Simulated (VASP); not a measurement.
Computed with LDA (Ceperley-Alder, Perdew-Zunger), VASP's LDA PAW potentials (set 64) (plane waves; VASP).

VASP input:

**KPOINTS**
```
Automatic
0
G
 9 9 9
```

POSCAR:
```
Cu2Se
1
    0.0000000000     2.8268027184     2.8268027184
    2.8268027184    -0.0000000000     2.8268027184
    2.8268027184     2.8268027184    -0.0000000000
Cu Se
2 1
Direct
  0.7500000000   0.7500000000   0.7500000000
  0.2500000000   0.2500000000   0.2500000000
  0.0000000000   0.0000000000   0.0000000000
```

**INCAR**
```
ISIF = 3   # ions, shape and volume
EDIFFG = -0.02
LCHARG = F
ENCUT = 400   # plane-wave cut-off (eV)
LWAVE = F
ISMEAR = 1   # Methfessel-Paxton
LREAL = F   # projection in real space or not
ALGO = Normal
EDIFF = 1E-6   # SCF stop (eV)
LMAXMIX = 4   # l cut-off of mixed one-centre charges
SIGMA = 0.1   # width (eV)
LASPH = T   # aspherical one-centre terms
SYSTEM = Cu2Se
PREC = Accurate
NELM = 100   # most electronic steps
IBRION = 2   # conjugate gradients
NSW = 60   # most ionic steps
```

POTCAR, in this order: Cu Se (LDA.64 set). Program: vasp_std.

Q: Predict the energy per atom (σ→0), band gap (on the k-mesh).

A: 
The energy per atom (σ→0) is -4.500 eV/atom and the band gap (on the k-mesh) is none (metal, semimetal or under 0.01 eV).

OSZICAR:
```
...
DAV:   7    -0.135163074375E+02    0.86376E+00   -0.43650E+00  1404   0.597E+01    0.184E+00
DAV:   8    -0.135124690470E+02    0.38384E-02   -0.21695E-01  1944   0.863E+00    0.999E-01
DAV:   9    -0.134993832651E+02    0.13086E-01   -0.45015E-02  1544   0.549E+00    0.806E-02
DAV:  10    -0.134994613323E+02   -0.78067E-04   -0.21633E-03  1476   0.384E-01    0.617E-02
DAV:  11    -0.134994732871E+02   -0.11955E-04   -0.15575E-04  1756   0.255E-01    0.280E-02
DAV:  12    -0.134994586714E+02    0.14616E-04   -0.43634E-05  1406   0.174E-01    0.124E-02
DAV:  13    -0.134994578020E+02    0.86939E-06   -0.74342E-06  1754   0.551E-02
   1 F= -.13499458E+02 E0= -.13499581E+02  d E =-.134995E+02
```

The structure comes from a computed database's Cu2Se entry (Fm-3m); how it stands against other phases isn't given here. It was relaxed first, which changed the volume by -7 %. The start is the result of an earlier pass.
